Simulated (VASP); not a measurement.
Computed with LDA (Ceperley-Alder, Perdew-Zunger), VASP's LDA PAW potentials (set 64) (plane waves; VASP).

VASP input:

POSCAR:
```
TaAs
1
   -1.6959880000     1.6959880000     5.7799210000
    1.6959880000    -1.6959880000     5.7799210000
    1.6959880000     1.6959880000    -5.7799210000
Ta As
2 2
Direct
  0.4999700000   0.9999700000   0.5000000000
  0.7499700000   0.7499700000   0.0000000000
  0.0826300000   0.5826300000   0.5000000000
  0.3326300000   0.3326300000   0.0000000000
```

INCAR:
```
SYSTEM = TaAs
PREC = Accurate
ENCUT = 300
EDIFF = 1E-6
NELM = 100
ALGO = Normal
LREAL = .FALSE.
LASPH = .TRUE.
ISMEAR = 0
SIGMA = 0.1
LMAXMIX = 6
LWAVE = .FALSE.
LCHARG = .FALSE.
ISIF = 2
```

KPOINTS:
```
Automatic
0
Gamma
 8 8 8
```

POTCAR, in this order: Ta_pv As (LDA.64 set). Program: vasp_std.

Output of the run:

**OUTCAR**
```
 ion  position               nearest neighbor table
   1  0.500  1.000  0.500-   4 2.57   4 2.57   3 2.58   3 2.58   3 2.58   3 2.58   2 3.35   2 3.35
                             2 3.35   2 3.35
   2  0.750  0.750  0.000-   3 2.57   3 2.57   4 2.58   4 2.58   4 2.58   4 2.58   1 3.35   1 3.35
                             1 3.35   1 3.35
   3  0.083  0.583  0.500-   2 2.57   2 2.57   1 2.58   1 2.58   1 2.58   1 2.58
   4  0.333  0.333  0.000-   1 2.57   1 2.57   2 2.58   2 2.58   2 2.58   2 2.58
  LATTYP: Found a body centered tetragonal cell.
 ALAT       =     3.3919760000
 C/A-ratio  =     3.4079964009
 Subroutine PRICEL returns:
 Original cell was already a primitive cell.
 Subroutine GETGRP returns: Found  8 space group operations
The static configuration has the point symmetry C_2v.
 The point group associated with its full space group is C_4v.
The dynamic configuration has the point symmetry C_2v.
 Subroutine INISYM returns: Found  8 space group operations
 Subroutine IBZKPT returns following result:
 Found     59 irreducible k-points:

 Following reciprocal coordinates:
            Coordinates               Weight
  0.000000  0.000000  0.000000      1.000000
  0.125000  0.000000 -0.000000      8.000000
  0.250000  0.000000 -0.000000      8.000000
  0.375000  0.000000 -0.000000      8.000000
  0.500000  0.000000 -0.000000      4.000000
  0.125000  0.125000 -0.000000      8.000000
  0.250000  0.125000 -0.000000     16.000000
  0.375000  0.125000 -0.000000     16.000000
  0.500000  0.125000 -0.000000     16.000000
 -0.375000  0.125000  0.000000     16.000000
 -0.250000  0.125000  0.000000     16.000000
 -0.125000  0.125000  0.000000      4.000000
  0.250000  0.250000 -0.000000      8.000000
  0.375000  0.250000 -0.000000     16.000000
  0.500000  0.250000 -0.000000     16.000000
 -0.375000  0.250000  0.000000     16.000000
 -0.250000  0.250000  0.000000      4.000000
  0.375000  0.375000 -0.000000      8.000000
  0.500000  0.375000 -0.000000     16.000000
 -0.375000  0.375000  0.000000      4.000000
  0.500000  0.500000 -0.000000      2.000000
  0.125000  0.125000  0.125000      8.000000
  0.250000  0.125000  0.125000     16.000000
  0.375000  0.125000  0.125000      8.000000
 -0.125000  0.125000  0.125000      4.000000
  0.250000  0.250000  0.125000      8.000000
  0.375000  0.250000  0.125000     16.000000
  0.500000  0.250000  0.125000      8.000000
 -0.250000  0.250000  0.125000      8.000000
 -0.125000  0.250000  0.125000      8.000000
  0.375000  0.375000  0.125000      4.000000
 -0.375000  0.375000  0.125000      8.000000
 -0.250000  0.375000  0.125000     16.000000
 -0.125000  0.375000  0.125000      8.000000
  0.500000  0.500000  0.125000      4.000000
 -0.375000  0.500000  0.125000     16.000000
 -0.250000  0.500000  0.125000     16.000000
 -0.125000  0.500000  0.125000      8.000000
 -0.375000 -0.375000  0.125000      8.000000
 -0.250000 -0.375000  0.125000     16.000000
   k-points           NKPTS =     59   k-points in BZ     NKDIM =     59   number of bands    NBANDS=     20
   number of dos      NEDOS =    301   number of ions     NIONS =      4
   total plane-waves  NPLWV =  46656
   dimension x,y,z NGX =    36 NGY =   36 NGZ =   36
   dimension x,y,z NGXF=    72 NGYF=   72 NGZF=   72
   ions per type =               2   2
   PREC   = accura    normal or accurate (medium, high low for compatibility)
   ISTART =      0    job   : 0-new  1-cont  2-samecut
   ICHARG =      2    charge: 1-file 2-atom 10-const
   ISPIN  =      1    spin polarized calculation?
   LNONCOLLINEAR =      F non collinear calculations
   LSORBIT =      F    spin-orbit coupling
   INIWAV =      1    electr: 0-lowe 1-rand  2-diag
...
```

File OSZICAR:
```
       N       E                     dE             d eps       ncg     rms          rms(c)
DAV:   1     0.175462454380E+03    0.17546E+03   -0.12713E+04  2456   0.102E+03
DAV:   2    -0.329005290165E+02   -0.20836E+03   -0.20125E+03  2900   0.311E+02
DAV:   3    -0.405478764729E+02   -0.76473E+01   -0.74644E+01  2912   0.548E+01
DAV:   4    -0.406910323737E+02   -0.14316E+00   -0.14227E+00  3020   0.666E+00
DAV:   5    -0.406948669983E+02   -0.38346E-02   -0.38318E-02  2924   0.811E-01    0.240E+01
DAV:   6    -0.390689324200E+02    0.16259E+01   -0.55873E+00  2880   0.146E+01    0.106E+01
DAV:   7    -0.389497947528E+02    0.11914E+00   -0.51260E-01  3216   0.455E+00    0.271E+00
DAV:   8    -0.389300140752E+02    0.19781E-01   -0.53727E-02  3020   0.120E+00    0.310E-01
DAV:   9    -0.389296342471E+02    0.37983E-03   -0.40370E-03  3020   0.333E-01    0.117E-01
DAV:  10    -0.389295476556E+02    0.86592E-04   -0.52952E-04  2924   0.182E-01    0.159E-02
DAV:  11    -0.389295476258E+02    0.29795E-07   -0.24546E-05  3104   0.282E-02    0.122E-02
DAV:  12    -0.389295457852E+02    0.18406E-05   -0.10041E-05  3004   0.227E-02    0.103E-03
DAV:  13    -0.389295457830E+02    0.21632E-08   -0.28426E-07  1816   0.376E-03
   1 F= -.38929546E+02 E0= -.38927182E+02  d E =-.472697E-02
```

File OUTCAR:
```
------------------------ aborting loop because EDIFF is reached ----------------------------------------
  FORCE on cell =-STRESS in cart. coord.  units (eV):
  Direction    XX          YY          ZZ          XY          YZ          ZX
  --------------------------------------------------------------------------------------
  Total        0.9082326      0.9082326      0.4624817      0.0000000      0.0000000      0.0000000
  in kB       21.8816570     21.8816570     11.1423732      0.0000000      0.0000000      0.0000000
  external PRESSURE =      18.3018957 kB  Pullay stress =       0.0000000 kB
  volume of cell :       66.50
      direct lattice vectors                 reciprocal lattice vectors
    -1.695988000  1.695988000  5.779921000     0.000000000  0.294813407  0.086506373
     1.695988000 -1.695988000  5.779921000     0.294813407  0.000000000  0.086506373
     1.695988000  1.695988000 -5.779921000     0.294813407  0.294813407  0.000000000
 POSITION                                       TOTAL-FORCE (eV/Angst)
 -----------------------------------------------------------------------------------
      1.69599      0.00000      5.77957         0.000000      0.000000      0.046655
      0.00000      0.00000      8.66953        -0.000000     -0.000000      0.046655
      1.69599      0.00000      0.95519        -0.000000     -0.000000     -0.046655
      0.00000      0.00000      3.84515         0.000000      0.000000     -0.046655
 -----------------------------------------------------------------------------------
    total drift:                                0.000000      0.000000     -0.000065
  FREE ENERGIE OF THE ION-ELECTRON SYSTEM (eV)
  ---------------------------------------------------
  free  energy   TOTEN  =       -38.9295457830 eV

  energy  without entropy=      -38.9248188090  energy(sigma->0) =      -38.92718230
```
(Selected blocks of OUTCAR.)

At this cut-off the stress carries a Pulay error, which pulls relaxed volumes low.

The structure comes from a computed database's TaAs entry, with the cell scaled from its relaxed size, so the stress and pressure aren't those of the relaxed crystal; how it stands against other phases isn't given here. The cell was not relaxed at this level. The k-mesh is coarse (spacing up to 0.33 per Å, 2π included), so the numbers may not be converged in it. The run is one of a series of settings (GGA removed, POTCAR Ta_pv As (LDA.64 set) against the base run), some of them coarse on purpose.
